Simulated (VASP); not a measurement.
# CdF2 (I4/mmm) in VASP: single point with r2SCAN

Aim: the single point of CdF2 with r2SCAN.

Everything below comes from runs of VASP 6.6.1. Logs are shortened: lines on timing, memory, paths and dates and some standing lists are left out, and cuts for length are marked.

### Step 1. The cell of the first run

The structure is tetragonal, space group I4/mmm (No. 139). Conventional cell: a = 3.896 Å, b = 3.896 Å, c = 5.476 Å, α = 90.00°, β = 90.00°, γ = 90.00°. F (site symmetry -4m2) has 4 Cd at 2.38 Å and 6 F at 2.74 to 2.75 Å within 3.1 Å. Cd (site symmetry 4/mmm) has 8 F at 2.38 Å within 3.1 Å.

### Step 2. Single point, r2SCAN

Input file POSCAR:

```
CdF2
1.0
    3.8960000000      0.0000000000      0.0000000000
    0.0000000000      3.8960000000      0.0000000000
    0.0000000000      0.0000000000      5.4761567727
F Cd
4 2
Direct
    0.5000000000      0.0000000000      0.0000000000
    0.0000000000      0.5000000000      0.0000000000
    0.5000000000      0.0000000000      0.5000000000
    0.0000000000      0.5000000000      0.5000000000
    0.0000000000      0.0000000000      0.2500000000
    0.5000000000      0.5000000000      0.7500000000
```

Input file INCAR.step1:

```
ALGO = Normal ; EDIFF = 1E-4
ENCUT = 520 ; GGA = PE
ISMEAR = 0 ; LASPH = True
LCHARG = False ; LREAL = False
LWAVE = True ; NBANDS = 35
NELM = 60 ; PREC = Accurate
SIGMA = 0.01
```

Input file INCAR.step2:

```
ALGO = Normal ; EDIFF = 1E-6
ENCUT = 520 ; ISIF = 2
ISMEAR = 0 ; ISTART = 1
LASPH = True ; LCHARG = True
LELF = True ; LMIXTAU = True
LREAL = False ; LVHAR = True
LWAVE = False ; METAGGA = R2SCAN
NBANDS = 35 ; NELM = 60
PREC = Accurate ; SIGMA = 0.01
```

Input file KPOINTS:

```
k-points
0
Gamma
  6 6 4
```

Potentials or basis: VASP PAW PBE potentials, release 64 (F, Cd).

Run with:

```
> cat potpaw_PBE.64/F/POTCAR potpaw_PBE.64/Cd/POTCAR > POTCAR
> cp INCAR.step1 INCAR
> mpirun -np 1 vasp_std > vasp.out
> cp INCAR.step2 INCAR
> mpirun -np 1 vasp_std > vasp.out
```

OUTCAR:

```text
EDIFF = 1E-6
   ENCUT = 520
   ISIF = 2
   ISMEAR = 0
   ISTART = 1
   LASPH = True
   LREAL = False
   METAGGA = R2SCAN
   NELM = 60
   PREC = Accurate

 ion  position               nearest neighbor table
   1  0.500  0.000  0.000-   5 2.38   6 2.38   6 2.38   5 2.38
   2  0.000  0.500  0.000-   5 2.38   6 2.38   5 2.38   6 2.38
   3  0.500  0.000  0.500-   5 2.38   6 2.38   6 2.38   5 2.38
   4  0.000  0.500  0.500-   5 2.38   6 2.38   5 2.38   6 2.38
   5  0.000  0.000  0.250-   1 2.38   2 2.38   3 2.38   4 2.38   2 2.38   4 2.38   1 2.38   3 2.38

   6  0.500  0.500  0.750-   1 2.38   2 2.38   3 2.38   4 2.38   1 2.38   3 2.38   2 2.38   4 2.38

  LATTYP: Found a simple tetragonal cell.
 ALAT       =     3.8960000000
 C/A-ratio  =     1.4055843872

  Lattice vectors:

 A1 = (   3.8960000000,   0.0000000000,   0.0000000000)
 A2 = (   0.0000000000,   3.8960000000,   0.0000000000)
 A3 = (   0.0000000000,   0.0000000000,   5.4761567727)

Analysis of symmetry for initial positions (statically):
=====================================================================
 Subroutine PRICEL returns following result:

  LATTYP: Found a body centered tetragonal cell.
 ALAT       =     3.8960000000
 C/A-ratio  =     1.4055843872

  Lattice vectors:

 A1 = (  -1.9480000000,  -1.9480000000,  -2.7380783863)
 A2 = (   1.9480000000,   1.9480000000,  -2.7380783863)
 A3 = (   1.9480000000,  -1.9480000000,   2.7380783863)

   2 primitive cells build up your supercell.

 Routine SETGRP: Setting up the symmetry group for a
 simple tetragonal supercell.

 Subroutine GETGRP returns: Found 16 space group operations
 (whereof  8 operations were pure point group operations)
 out of a pool of 16 trial point group operations.

The static configuration has the point symmetry C_4v.
 The point group associated with its full space group is D_4h.

Analysis of symmetry for dynamics (positions and initial velocities):
=====================================================================
 Subroutine PRICEL returns following result:

  LATTYP: Found a body centered tetragonal cell.
 ALAT       =     3.8960000000
 C/A-ratio  =     1.4055843872

  Lattice vectors:

 A1 = (  -1.9480000000,  -1.9480000000,  -2.7380783863)
 A2 = (   1.9480000000,   1.9480000000,  -2.7380783863)
 A3 = (   1.9480000000,  -1.9480000000,   2.7380783863)

   2 primitive cells build up your supercell.

 Routine SETGRP: Setting up the symmetry group for a
 simple tetragonal supercell.

 Subroutine GETGRP returns: Found 16 space group operations
 (whereof  8 operations were pure point group operations)
 out of a pool of 16 trial point group operations.

The dynamic configuration has the point symmetry C_4v.
 The point group associated with its full space group is D_4h.

 Subroutine INISYM returns: Found 16 space group operations
 (whereof  8 operations are pure point group operations),
 and found     2 'primitive' translations

----------------------------------------------------------------------------------------

                                     Primitive cell

  volume of cell :      41.5608

  direct lattice vectors                    reciprocal lattice vectors
    -1.948000000 -1.948000000 -2.738078386     0.000000000 -0.256673511 -0.182609820
     1.948000000  1.948000000 -2.738078386     0.256673511  0.000000000 -0.182609820
     1.948000000 -1.948000000  2.738078386     0.256673511 -0.256673511  0.000000000

  length of vectors
     3.884131982  3.884131982  3.884131982     0.315004187  0.315004187  0.362991161

  position of ions in fractional coordinates (direct lattice)
     0.000000000  0.500000000  0.500000000
     0.500000000  1.000000000  0.500000000
     0.750000000  0.750000000  0.000000000

  ion indices of the primitive-cell ions
   primitive index   ion index
                 1           1
                 2           3
                 3           5

----------------------------------------------------------------------------------------

 KPOINTS: k-points

Automatic generation of k-mesh.
 Grid dimensions read from file:
 generate k-points for:    6    6    4

 Generating k-lattice:

  Cartesian coordinates                     Fractional coordinates (reciprocal lattice)
     0.042778919  0.000000000  0.000000000     0.166666667  0.000000000  0.000000000
     0.000000000  0.042778919  0.000000000     0.000000000  0.166666667  0.000000000
     0.000000000  0.000000000  0.045652455     0.000000000  0.000000000  0.250000000

  Length of vectors
     0.042778919  0.042778919  0.045652455

  Shift w.r.t. Gamma in fractional coordinates (k-lattice)
     0.000000000  0.000000000  0.000000000

 Subroutine IBZKPT returns following result:
 ===========================================

 Found     30 irreducible k-points:

 Following reciprocal coordinates:
            Coordinates               Weight
  0.000000  0.000000  0.000000      1.000000
  0.166667  0.000000  0.000000      4.000000
  0.333333  0.000000  0.000000      4.000000
  0.500000  0.000000  0.000000      2.000000
  0.166667  0.166667  0.000000      4.000000
  0.333333  0.166667  0.000000      8.000000
[... 16 lines left out ...]
  0.333333  0.000000  0.500000      4.000000
  0.500000  0.000000  0.500000      2.000000
 [... further k-points ...]
   k-points           NKPTS =     30   k-points in BZ     NKDIM =     30   number of bands    NBANDS=     35
   number of dos      NEDOS =    301   number of ions     NIONS =      6
   total plane-waves  NPLWV =  37800
   dimension x,y,z NGX =    30 NGY =   30 NGZ =   42
   dimension x,y,z NGXF=    60 NGYF=   60 NGZF=   84
   ions per type =               4   2
   NGX,Y,Z   is equivalent  to a cutoff of  12.80, 12.80, 12.75 a.u.
   NGXF,Y,Z  is equivalent  to a cutoff of  25.60, 25.60, 25.50 a.u.
 SYSTEM =  unknown system
   PREC   = accura    normal or accurate (medium, high low for compatibility)
   ISTART =      1    job   : 0-new  1-cont  2-samecut
   ICHARG =      0    charge: 1-file 2-atom 10-const
   ISPIN  =      1    spin polarized calculation?
   LNONCOLLINEAR =      F non collinear calculations
   LSORBIT =      F    spin-orbit coupling
   LASPH  =      T    aspherical Exc in radial PAW
   ENCUT  =  520.0 eV  38.22 Ry    6.18 a.u.   7.24  7.24 10.18*2*pi/ulx,y,z
   NELM   =     60;   NELMIN=  2; NELMDL=  0     # of ELM steps
   EDIFF  = 0.1E-05   stopping-criterion for ELM
   LREAL  =      F    real-space projection
   EDIFFG = 0.1E-04   stopping-criterion for IOM
   NSW    =      0    number of steps for IOM
   IBRION =     -1    ionic relax: 0-MD 1-quasi-New 2-CG
   NFREE  =      0    steps in history (QN), initial steepest desc. (CG)
   ISIF   =      2    stress and relaxation
   ISYM   =      2    0-nonsym 1-usesym 2-fastsym
   POTIM  = 0.5000    time-step for ionic-motion
   TEBEG  =    0.0;   TEEND  =   0.0 temperature during run
   PSTRESS=    0.0 pullay stress
   NELECT =      52.0000    total number of electrons
   NUPDOWN=      -1.0000    fix difference up-down
   EMIN   =  10.00;   EMAX   =-10.00  energy-range for DOS
   EFERMI =   0.00;   METHOD = LEGACY
   ISMEAR =     0;   SIGMA  =   0.01  broadening in eV -4-tet -1-fermi 0-gaus
   EFERMI_NEDOS =   21; number of points for ismear=-14 and -15
   IALGO  =     38    algorithm
   IMIX   =      4    mixing-type and parameters
     AMIX     =   0.40;   BMIX     =  1.00
     AMIX_MAG =   1.60;   BMIX_MAG =  1.00
  volume/ion in A,a.u.               =      13.85        93.49
  Fermi-wavevector in a.u.,A,eV,Ry     =   1.400140  2.645880 26.672740  1.960391
  Thomas-Fermi vector in A             =   2.523130
   LORBIT       =      0    0 simple, 1 ext, 2 COOP (PROOUT), +10 PAW based schemes
   METAGGA = R2SCAN    functional components
   LHFCALC =     F    Hartree Fock is set to
   AEXX    =    0.0000 exact exchange contribution
   IVDW    =     0    specifies the selected vdW correction
   LEPSILON=     F    determine dielectric tensor
   LRPA    =     F    only Hartree local field effects (RPA)
 non-spin polarized calculation
 Gauss-broadening in eV      SIGMA  =   0.01
  energy-cutoff  :      520.00
  volume of cell :       83.12
 maximum number of plane-waves:      2259
 NGX is ok and might be reduce to    30
   NGX = 15   NGY = 15   NGZ = 21

 number of electron      52.0000013 magnetization

 Free energy of the ion-electron system (eV)
  ---------------------------------------------------
  ext. energy  EPLUGINS =         0.00000000
  ---------------------------------------------------
  free energy    TOTEN  =       -67.37697348 eV

  energy without entropy =      -67.37697348  energy(sigma->0) =      -67.37697348

 E-fermi :  -2.2206     XC(G=0): -10.6975

 val. band max:       -2.3051394140   @ k =   0.5000   0.5000   0.5000
 cond. band min:       1.2295119762   @ k =   0.0000   0.0000   0.0000
 fundamental gap:      3.5346513902
 Fermi energy:        -2.2206020523

 k-point     1 :       0.0000    0.0000    0.0000
  band No.  band energies     occupation
      1     -23.9197      2.00000
      2     -23.5325      2.00000
      3     -23.3202      2.00000
      4     -23.0058      2.00000
      5      -7.7766      2.00000
      6      -7.7766      2.00000
[... 27 lines left out ...]
     34      12.4110      0.00000
     35      12.4110      0.00000

 k-point     2 :       0.1667    0.0000    0.0000
  band No.  band energies     occupation
      1     -23.8720      2.00000
      2     -23.5034      2.00000
      3     -23.3524      2.00000
      4     -23.0481      2.00000
      5      -7.7177      2.00000
      6      -7.7089      2.00000
[... 27 lines left out ...]
     34      12.2997      0.00000
     35      12.5102      0.00000

 k-point     3 :       0.3333    0.0000    0.0000
  band No.  band energies     occupation
      1     -23.7472      2.00000
      2     -23.4463      2.00000
      3     -23.4187      2.00000
      4     -23.1566      2.00000
      5      -7.5664      2.00000
      6      -7.5599      2.00000
[... 27 lines left out ...]
     34      12.7258      0.00000
     35      12.9233      0.00000
[... 723 lines left out ...]
 k-point    23 :       0.3333    0.0000    0.5000
  band No.  band energies     occupation
      1     -23.5880      2.00000
      2     -23.5880      2.00000
      3     -23.3030      2.00000
      4     -23.3030      2.00000
      5      -7.4906      2.00000
      6      -7.4906      2.00000
[... 27 lines left out ...]
     34      12.4093      0.00000
     35      15.1126      0.00000

 k-point    24 :       0.5000    0.0000    0.5000
  band No.  band energies     occupation
      1     -23.4712      2.00000
      2     -23.4712      2.00000
      3     -23.4174      2.00000
      4     -23.4174      2.00000
      5      -7.4962      2.00000
      6      -7.4962      2.00000
[... 27 lines left out ...]
     34      12.7513      0.00000
     35      16.1710      0.00000

 [... further k-points ...]
[... 5 lines left out ...]
  --------------------------------------------------------------------------------------
  -------------------------------------------------------------------------------------
  Total       -2.8457292     -2.8457292     -2.4970268      0.0000000      0.0000000     -0.0000000
  in kB      -54.8517365    -54.8517365    -48.1304609      0.0000000      0.0000000     -0.0000000
  external PRESSURE =     -52.6113113 kB  Pullay stress =       0.0000000 kB

 VOLUME and BASIS-vectors are now :
 -----------------------------------------------------------------------------
  energy-cutoff  :      520.00
  volume of cell :       83.12
      direct lattice vectors                 reciprocal lattice vectors
     3.896000000  0.000000000  0.000000000     0.256673511  0.000000000  0.000000000
     0.000000000  3.896000000  0.000000000     0.000000000  0.256673511  0.000000000
     0.000000000  0.000000000  5.476156773     0.000000000  0.000000000  0.182609820

 POSITION                                       TOTAL-FORCE (eV/Angst)
 -----------------------------------------------------------------------------------
      1.94800      0.00000      0.00000        -0.000000      0.000000      0.000000
      0.00000      1.94800      0.00000        -0.000000      0.000000     -0.000000
      1.94800      0.00000      2.73808        -0.000000     -0.000000      0.000000
      0.00000      1.94800      2.73808         0.000000      0.000000      0.000000
      0.00000      0.00000      1.36904        -0.000000     -0.000000      0.000000
      1.94800      1.94800      4.10712         0.000000      0.000000     -0.000000
 -----------------------------------------------------------------------------------
    total drift:                                0.000000      0.000000      0.000000

  FREE ENERGIE OF THE ION-ELECTRON SYSTEM (eV)
  ---------------------------------------------------
  free  energy   TOTEN  =       -67.3769734766 eV

  energy  without entropy=      -67.3769734766  energy(sigma->0) =      -67.37697348
```

Run time: 4.6 min. Hardware: 1 thread of Intel Xeon Platinum 8259CL at 2.50GHz (Skylake/Cascade Lake), shared host; peak memory 0.23 GiB.

Results:

```
Free energy            : -67.3770 eV
Pressure               : -5.3 GPa
Band gap on the k mesh : 3.53 eV
```

Stress tensor (GPa, compression positive):
```
-5.49  0.00  0.00
 0.00 -5.49  0.00
 0.00  0.00 -4.81
```

Caveat: the PAW data sets were made with another functional, which shifts forces and pressure a little. r2SCAN opens gaps a little over a GGA but as a rule still falls short of measured ones.
